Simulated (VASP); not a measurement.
Input:

```xyz
7
Lattice="-4.1603 4.1603 3.4497 4.1603 -4.1603 3.4497 4.1603 4.1603 -3.4497" Properties=species:S:1:pos:R:3 pbc="T T T"
Sr     0.0000     0.0000     3.4497
In     4.1603     0.0000     1.7249
In     0.0000     4.1603     1.7249
Te    -1.7239     2.7889     3.4497
Te     5.8841     1.3714     0.0000
Te     1.3714     2.4364     0.0000
Te     2.7889     1.7239     3.4497
```

Calculation: LDA (Ceperley-Alder, Perdew-Zunger), VASP's LDA PAW potentials (set 64) (plane waves; VASP). Settings: 400 eV cut-off, 5×5×5 Γ-centred mesh, tetrahedra with Blöchl corrections, potentials Sr_sv In_d Te.

The cores are frozen, which limits the accuracy of field gradients.

### Question
Give the principal components of the electric field gradient (V/Å²) and the asymmetry η at each nucleus.

### Answer

| atom | Vxx | Vyy | Vzz | η |
|---|---|---|---|---|
| Sr1 | -63.3 | -63.3 | 126.6 | 0.00 |
| In2 | 4.4 | 4.4 | -8.8 | 0.00 |
| In3 | 4.4 | 4.4 | -8.8 | 0.00 |
| Te4 | 180.9 | 169.2 | -350.1 | 0.03 |
| Te5 | 180.9 | 169.2 | -350.1 | 0.03 |
| Te6 | 180.9 | 169.2 | -350.1 | 0.03 |
| Te7 | 180.9 | 169.2 | -350.1 | 0.03 |

The structure comes from a computed database's In2SrTe4 entry (I4/m); how it stands against other phases isn't given here. It was relaxed first, which changed the volume by -15 %.
